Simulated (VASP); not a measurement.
Computed with PBE GGA, VASP's PBE PAW potentials (set 64) (plane waves; VASP 6.6.1).

Input for VASP

### KPOINTS
```
kpoints
0
gamma
 5 5 3
```

INCAR:
```
SYSTEM = CdSe
PREC = Accurate
ENCUT = 400
EDIFF = 1E-6
NELM = 100
ALGO = Normal
LREAL = .FALSE.
LASPH = .TRUE.
ISMEAR = 0
SIGMA = 0.05
GGA = PE
LMAXMIX = 4
LWAVE = .FALSE.
LCHARG = .FALSE.
ISIF = 2
```

POSCAR:
```
CdSe
1
    2.1782490000    -3.6871680000     0.0000000000
    2.1782490000     3.6871680000     0.0000000000
    0.0000000000     0.0000000000     7.1458260000
Cd Se
2 2
Direct
  0.6666670000   0.3333330000   0.5000000000
  0.3333330000   0.6666670000   0.0000000000
  0.6666670000   0.3333330000   0.8760000000
  0.3491020000   0.6824360000   0.3760000000
```

POTCAR, in this order: Cd Se (PBE.64 set). Program: vasp_std.

The resulting files:

File OSZICAR:
```
       N       E                     dE             d eps       ncg     rms          rms(c)
DAV:   1     0.209597789228E+03    0.20960E+03   -0.15098E+04  1672   0.120E+03
DAV:   2    -0.791065082793E+00   -0.21039E+03   -0.20664E+03  1888   0.319E+02
DAV:   3    -0.116031413748E+02   -0.10812E+02   -0.10741E+02  2014   0.735E+01
DAV:   4    -0.116866079606E+02   -0.83467E-01   -0.83448E-01  1834   0.628E+00
DAV:   5    -0.116873348647E+02   -0.72690E-03   -0.72683E-03  2056   0.533E-01    0.893E+00
DAV:   6    -0.109539801597E+02    0.73335E+00   -0.16561E+00  1990   0.127E+01    0.693E+00
DAV:   7    -0.109212116691E+02    0.32768E-01   -0.62954E-01  1906   0.438E+00    0.259E+00
DAV:   8    -0.109184664152E+02    0.27453E-02   -0.74039E-02  1702   0.299E+00    0.392E-01
DAV:   9    -0.109183657066E+02    0.10071E-03   -0.10474E-02  1888   0.131E+00    0.136E-01
DAV:  10    -0.109184744796E+02   -0.10877E-03   -0.10972E-03  1816   0.408E-01    0.783E-02
DAV:  11    -0.109185863825E+02   -0.11190E-03   -0.25622E-04  1882   0.109E-01    0.204E-02
DAV:  12    -0.109185723476E+02    0.14035E-04   -0.10817E-04  2066   0.112E-01    0.924E-03
DAV:  13    -0.109185747576E+02   -0.24100E-05   -0.16201E-05  1720   0.354E-02    0.603E-03
DAV:  14    -0.109185748094E+02   -0.51796E-07   -0.95111E-07  1432   0.481E-03
   1 F= -.10918575E+02 E0= -.10918575E+02  d E =-.552181E-13
```

**OUTCAR**
```
------------------------ aborting loop because EDIFF is reached ----------------------------------------
  FORCE on cell =-STRESS in cart. coord.  units (eV):
  Direction    XX          YY          ZZ          XY          YZ          ZX
  --------------------------------------------------------------------------------------
  Total        1.1104308      2.2272892      0.5113803      0.4491237      0.0303794      0.2528075
  in kB       15.4995543     31.0888259      7.1379206      6.2689332      0.4240394      3.5287231
  external PRESSURE =      17.9087669 kB  Pullay stress =       0.0000000 kB
  volume of cell :      114.78
      direct lattice vectors                 reciprocal lattice vectors
     2.178249000 -3.687168000  0.000000000     0.229542169 -0.135605429  0.000000000
     2.178249000  3.687168000  0.000000000     0.229542169  0.135605429  0.000000000
     0.000000000  0.000000000  7.145826000     0.000000000  0.000000000  0.139941835
  FREE ENERGIE OF THE ION-ELECTRON SYSTEM (eV)
  ---------------------------------------------------
  free  energy   TOTEN  =       -10.9185748094 eV

  energy  without entropy=      -10.9185748094  energy(sigma->0) =      -10.91857481
```
(Selected blocks of OUTCAR.)

File OUTCAR:
```
 val. band max:        0.8446311886   @ k =   0.0000   0.0000   0.0000

 cond. band min:       1.4125081091   @ k =   0.0000   0.0000   0.0000


 Fermi energy:         1.0825487241

 k-point     1 :       0.0000    0.0000    0.0000
  band No.  band energies     occupation
      1     -11.6984      2.00000
      2     -11.3526      2.00000
      3      -7.0961      2.00000
      4      -7.0718      2.00000
      5      -7.0604      2.00000
      6      -7.0256      2.00000
      7      -7.0001      2.00000
      8      -6.7557      2.00000
      9      -6.7530      2.00000
     10      -6.7002      2.00000
     11      -6.6975      2.00000
     12      -6.4544      2.00000
     13      -3.4642      2.00000
     14       0.0593      2.00000
     15       0.1668      2.00000
     16       0.7140      2.00000
     17       0.7786      2.00000
     18       0.8446      2.00000
     19       1.4125      0.00000
     20       3.0499      0.00000
     21       6.6260      0.00000
     22       6.7740      0.00000

 k-point     2 :       0.2000    0.0000    0.0000
  band No.  band energies     occupation
      1     -11.5897      2.00000
      2     -11.3011      2.00000
      3      -7.0621      2.00000
      4      -7.0432      2.00000
      5      -6.9807      2.00000
      6      -6.9700      2.00000
      7      -6.9332      2.00000
      8      -6.7731      2.00000
      9      -6.7498      2.00000
     10      -6.7283      2.00000
     11      -6.6924      2.00000
     12      -6.3896      2.00000
     13      -3.2516      2.00000
     14      -1.2250      2.00000
     15      -0.8678      2.00000
     16      -0.3013      2.00000
     17       0.4624      2.00000
     18       0.5605      2.00000
     19       2.9586      0.00000
     20       4.1976      0.00000
     21       5.9103      0.00000
     22       6.8123      0.00000

 k-point     3 :       0.0000    0.2000    0.0000
  band No.  band energies     occupation
      1     -11.5863      2.00000
...
```

The compound is CdSe in the wurtzite structure. The cell was not relaxed at this level, atoms are displaced from their ideal sites.
